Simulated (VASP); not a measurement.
# CdGeS2 (CuAu-ordered zincblende type (invented)) (P-4m2) in VASP: relaxation of the atoms with PBEsol

Aim: the relaxation of the atoms of CdGeS2 (CuAu-ordered zincblende type (invented)) with PBEsol.

Program: VASP 6.6.1. These are calculated values, not measurements. Logs are shortened: lines on timing, memory, paths and dates and some standing lists are left out, and cuts for length are marked.

### Step 1. The cell of the first run

The structure is tetragonal, space group P-4m2 (No. 115). The conventional cell has a = 4.234 Å, b = 4.234 Å, c = 5.882 Å, α = 90.00°, β = 90.00°, γ = 90.00°. Within 3.4 Å of Cd (site symmetry -4m2) lie 4 S at 2.55 Å. Ge (site symmetry -4m2) has 4 S at 2.61 Å within 3.4 Å. Within 3.4 Å of S (site symmetry 2mm) lie 2 Cd at 2.55 Å and 2 Ge at 2.61 Å.

### Step 2. Relaxation of the atoms, PBEsol (strain hydro of +0.005)

The input, INCAR:

```
PREC = Accurate ; ENCUT = 520
EDIFF = 1E-7 ; ISMEAR = 0
SIGMA = 0.01 ; LREAL = F
LASPH = T ; NELM = 60
ALGO = Normal ; ISIF = 2
LWAVE = F ; LCHARG = F
GGA = PS ; IBRION = 2
NSW = 50 ; EDIFFG = -0.002
KPAR = 4
```

The input, KPOINTS:

```
Automatic mesh
0
Gamma
  8 8 6
```

The input, POSCAR:

```
CdGeS2
1.0
    4.2337399340      0.0000000000      0.0000000000
    0.0000000000      4.2337399340      0.0000000000
    0.0000000000      0.0000000000      5.8817225287
Cd Ge S
1 1 2
Direct
    0.0000000000      0.0000000000      0.0000000000
    0.5000000000      0.5000000000      0.5000000000
    0.0000000000      0.5000000000      0.2414390159
    0.5000000000      0.0000000000      0.7585609841
```

Potentials or basis: VASP PAW PBE potentials, release 64 (Cd, Ge_d, S).

On the command line:

```
$ cat potpaw_PBE.64/Cd/POTCAR potpaw_PBE.64/Ge_d/POTCAR potpaw_PBE.64/S/POTCAR > POTCAR
$ mpirun -np 4 vasp_std > vasp.out
```

OUTCAR:

```text
PREC = Accurate
   ENCUT = 520
   EDIFF = 1E-7
   ISMEAR = 0
   LREAL = F
   LASPH = T
   NELM = 60
   ISIF = 2
   GGA = PS
   IBRION = 2
   NSW = 50
   EDIFFG = -0.002

 ion  position               nearest neighbor table
   1  0.000  0.000  0.000-   3 2.55   4 2.55   3 2.55   4 2.55
   2  0.500  0.500  0.500-   3 2.61   4 2.61   4 2.61   3 2.61
   3  0.000  0.500  0.241-   1 2.55   1 2.55   2 2.61   2 2.61
   4  0.500  0.000  0.759-   1 2.55   1 2.55   2 2.61   2 2.61

  LATTYP: Found a simple tetragonal cell.
 ALAT       =     4.2337399340
 C/A-ratio  =     1.3892498407

  Lattice vectors:

 A1 = (   4.2337399340,   0.0000000000,   0.0000000000)
 A2 = (   0.0000000000,   4.2337399340,   0.0000000000)
 A3 = (   0.0000000000,   0.0000000000,   5.8817225287)

Analysis of symmetry for initial positions (statically):
=====================================================================
 Subroutine PRICEL returns:
 Original cell was already a primitive cell.

 Routine SETGRP: Setting up the symmetry group for a
 simple tetragonal supercell.

 Subroutine GETGRP returns: Found  8 space group operations
 (whereof  8 operations were pure point group operations)
 out of a pool of 16 trial point group operations.

The static configuration has the point symmetry D_2d.

Analysis of symmetry for dynamics (positions and initial velocities):
=====================================================================
 Subroutine PRICEL returns:
 Original cell was already a primitive cell.

 Routine SETGRP: Setting up the symmetry group for a
 simple tetragonal supercell.

 Subroutine GETGRP returns: Found  8 space group operations
 (whereof  8 operations were pure point group operations)
 out of a pool of 16 trial point group operations.

The dynamic configuration has the point symmetry D_2d.

 Subroutine INISYM returns: Found  8 space group operations
 (whereof  8 operations are pure point group operations),
 and found     1 'primitive' translations

----------------------------------------------------------------------------------------

                                     Primitive cell

  volume of cell :     105.4273

  direct lattice vectors                    reciprocal lattice vectors
     4.233739934  0.000000000  0.000000000     0.236197786  0.000000000  0.000000000
     0.000000000  4.233739934  0.000000000     0.000000000  0.236197786  0.000000000
     0.000000000  0.000000000  5.881722529     0.000000000  0.000000000  0.170018221

  length of vectors
     4.233739934  4.233739934  5.881722529     0.236197786  0.236197786  0.170018221

  position of ions in fractional coordinates (direct lattice)
     0.000000000  0.000000000  0.000000000
     0.500000000  0.500000000  0.500000000
     0.000000000  0.500000000  0.241439016
     0.500000000  0.000000000  0.758560984

  ion indices of the primitive-cell ions
   primitive index   ion index
                 1           1
                 2           2
                 3           3
                 4           4

----------------------------------------------------------------------------------------

 KPOINTS: Automatic mesh

Automatic generation of k-mesh.
 Grid dimensions read from file:
 generate k-points for:    8    8    6

 Generating k-lattice:

  Cartesian coordinates                     Fractional coordinates (reciprocal lattice)
     0.029524723  0.000000000  0.000000000     0.125000000  0.000000000  0.000000000
     0.000000000  0.029524723  0.000000000     0.000000000  0.125000000  0.000000000
     0.000000000  0.000000000  0.028336370     0.000000000  0.000000000  0.166666667

  Length of vectors
     0.029524723  0.029524723  0.028336370

  Shift w.r.t. Gamma in fractional coordinates (k-lattice)
     0.000000000  0.000000000  0.000000000

 Subroutine IBZKPT returns following result:
 ===========================================

 Found     60 irreducible k-points:

 Following reciprocal coordinates:
            Coordinates               Weight
  0.000000  0.000000  0.000000      1.000000
  0.125000  0.000000  0.000000      4.000000
  0.250000  0.000000  0.000000      4.000000
  0.375000  0.000000  0.000000      4.000000
  0.500000  0.000000  0.000000      2.000000
  0.125000  0.125000  0.000000      4.000000
[... 16 lines left out ...]
  0.375000  0.125000  0.166667     16.000000
  0.500000  0.125000  0.166667      8.000000
 [... further k-points ...]
   k-points           NKPTS =     60   k-points in BZ     NKDIM =     60   number of bands    NBANDS=     23
   number of dos      NEDOS =    301   number of ions     NIONS =      4
   total plane-waves  NPLWV =  49152
   dimension x,y,z NGX =    32 NGY =   32 NGZ =   48
   dimension x,y,z NGXF=    64 NGYF=   64 NGZF=   96
   ions per type =               1   1   2
   NGX,Y,Z   is equivalent  to a cutoff of  12.57, 12.57, 13.57 a.u.
   NGXF,Y,Z  is equivalent  to a cutoff of  25.13, 25.13, 27.13 a.u.
 SYSTEM =  unknown system
   PREC   = accura    normal or accurate (medium, high low for compatibility)
   ISTART =      0    job   : 0-new  1-cont  2-samecut
   ICHARG =      2    charge: 1-file 2-atom 10-const
   ISPIN  =      1    spin polarized calculation?
   LNONCOLLINEAR =      F non collinear calculations
   LSORBIT =      F    spin-orbit coupling
   LASPH  =      T    aspherical Exc in radial PAW
   ENCUT  =  520.0 eV  38.22 Ry    6.18 a.u.   7.87  7.87 10.94*2*pi/ulx,y,z
   NELM   =     60;   NELMIN=  2; NELMDL= -5     # of ELM steps
   EDIFF  = 0.1E-06   stopping-criterion for ELM
   LREAL  =      F    real-space projection
   EDIFFG = -.2E-02   stopping-criterion for IOM
   NSW    =     50    number of steps for IOM
   IBRION =      2    ionic relax: 0-MD 1-quasi-New 2-CG
   NFREE  =      1    steps in history (QN), initial steepest desc. (CG)
   ISIF   =      2    stress and relaxation
   ISYM   =      2    0-nonsym 1-usesym 2-fastsym
   POTIM  = 0.5000    time-step for ionic-motion
   TEBEG  =    0.0;   TEEND  =   0.0 temperature during run
   PSTRESS=    0.0 pullay stress
   NELECT =      38.0000    total number of electrons
   NUPDOWN=      -1.0000    fix difference up-down
   EMIN   =  10.00;   EMAX   =-10.00  energy-range for DOS
   EFERMI =   0.00;   METHOD = LEGACY
   ISMEAR =     0;   SIGMA  =   0.01  broadening in eV -4-tet -1-fermi 0-gaus
   EFERMI_NEDOS =   21; number of points for ismear=-14 and -15
   IALGO  =     38    algorithm
   IMIX   =      4    mixing-type and parameters
     AMIX     =   0.40;   BMIX     =  1.00
     AMIX_MAG =   1.60;   BMIX_MAG =  1.00
  volume/ion in A,a.u.               =      26.36       177.86
  Fermi-wavevector in a.u.,A,eV,Ry     =   1.165069  2.201662 18.468362  1.357386
  Thomas-Fermi vector in A             =   2.301600
   LORBIT       =      0    0 simple, 1 ext, 2 COOP (PROOUT), +10 PAW based schemes
   GGA     = PS    functional components
   LHFCALC =     F    Hartree Fock is set to
   AEXX    =    0.0000 exact exchange contribution
   IVDW    =     0    specifies the selected vdW correction
   LEPSILON=     F    determine dielectric tensor
   LRPA    =     F    only Hartree local field effects (RPA)
 conjugate gradient relaxation of ions
 non-spin polarized calculation
 Gauss-broadening in eV      SIGMA  =   0.01
  energy-cutoff  :      520.00
  volume of cell :      105.43
 maximum number of plane-waves:      2872
 NGX is ok and might be reduce to    32
   NGX = 15   NGY = 15   NGZ = 21

--------------------------------------- Ionic step        1  -------------------------------------------

 number of electron      38.0000016 magnetization

 Free energy of the ion-electron system (eV)
  ---------------------------------------------------
  ext. energy  EPLUGINS =         0.00000000
  ---------------------------------------------------
  free energy    TOTEN  =       -15.85411495 eV

  energy without entropy =      -15.85411495  energy(sigma->0) =      -15.85411495

------------------------ aborting loop because EDIFF is reached ----------------------------------------

  FORCE on cell =-STRESS in cart. coord.  units (eV):
  Direction    XX          YY          ZZ          XY          YZ          ZX
  --------------------------------------------------------------------------------------
  -------------------------------------------------------------------------------------
  Total       -0.3958887     -0.3958887     -0.3736533      0.0000000      0.0000000      0.0000000
  in kB       -6.0163178     -6.0163178     -5.6784068      0.0000000      0.0000000      0.0000000
  external PRESSURE =      -5.9036808 kB  Pullay stress =       0.0000000 kB
[... 61 lines left out ...]
  energy  without entropy=      -15.8541533221  energy(sigma->0) =      -15.85415332

--------------------------------------- Ionic step        3  -------------------------------------------

 number of electron      38.0000016 magnetization

 Free energy of the ion-electron system (eV)
  ---------------------------------------------------
  ext. energy  EPLUGINS =         0.00000000
  ---------------------------------------------------
  free energy    TOTEN  =       -15.85418232 eV

  energy without entropy =      -15.85418232  energy(sigma->0) =      -15.85418232

 E-fermi :   3.0422     XC(G=0):  -9.0033

 val. band max:        2.9589238394   @ k =   0.5000   0.5000   0.5000
 cond. band min:       3.1672763422   @ k =   0.0000   0.0000   0.5000
 fundamental gap:      0.2083525028
 Fermi energy:         3.0421851451

 k-point     1 :       0.0000    0.0000    0.0000
  band No.  band energies     occupation
      1     -22.1409      2.00000
      2     -22.1299      2.00000
      3     -22.1290      2.00000
      4     -22.1290      2.00000
      5     -22.1199      2.00000
      6     -10.9897      2.00000
[... 613 lines left out ...]
     22       5.7083      0.00000
     23       6.0800      0.00000

 [... further k-points ...]

------------------------ aborting loop because EDIFF is reached ----------------------------------------

  FORCE on cell =-STRESS in cart. coord.  units (eV):
  Direction    XX          YY          ZZ          XY          YZ          ZX
  --------------------------------------------------------------------------------------
  -------------------------------------------------------------------------------------
  Total       -0.3986862     -0.3986862     -0.3808532      0.0000000      0.0000000      0.0000000
  in kB       -6.0588316     -6.0588316     -5.7878240      0.0000000      0.0000000      0.0000000
  external PRESSURE =      -5.9684958 kB  Pullay stress =       0.0000000 kB
[... 19 lines left out ...]
  FREE ENERGIE OF THE ION-ELECTRON SYSTEM (eV)
  ---------------------------------------------------
  free  energy   TOTEN  =       -15.8541823170 eV

  energy  without entropy=      -15.8541823170  energy(sigma->0) =      -15.85418232

 reached required accuracy - stopping structural energy minimisation
```

Run time: 1.9 min. Hardware: 4 MPI ranks of Intel Xeon Platinum 8259CL at 2.50GHz (Skylake/Cascade Lake), shared host; peak memory 0.32 GiB.

Results:

- Free energy: -15.8542 eV
- Energy gained by relaxing: 0.0 meV/atom
- Ionic steps: 3
- Pressure after relaxing: -0.6 GPa
- Band gap on the k mesh: 0.21 eV (least direct gap 1.06 eV)

Final structure:
```cif
data_structure
_symmetry_space_group_name_H-M 'P 1'
_symmetry_Int_Tables_number 1
_cell_length_a 4.2337
_cell_length_b 4.2337
_cell_length_c 5.8817
_cell_angle_alpha 90.000
_cell_angle_beta 90.000
_cell_angle_gamma 90.000
_cell_volume 105.43
loop_
_atom_site_label
_atom_site_type_symbol
_atom_site_fract_x
_atom_site_fract_y
_atom_site_fract_z
_atom_site_occupancy
Cd1 Cd 0.00000 0.00000 0.00000 1
Ge1 Ge 0.50000 0.50000 0.50000 1
S1 S 0.00000 0.50000 0.24196 1
S2 S 0.50000 0.00000 0.75804 1
```

Caveat: the cell differs from its parent crystal (strain hydro of +0.005); the PAW data sets were made with another functional, which shifts forces and pressure a little.
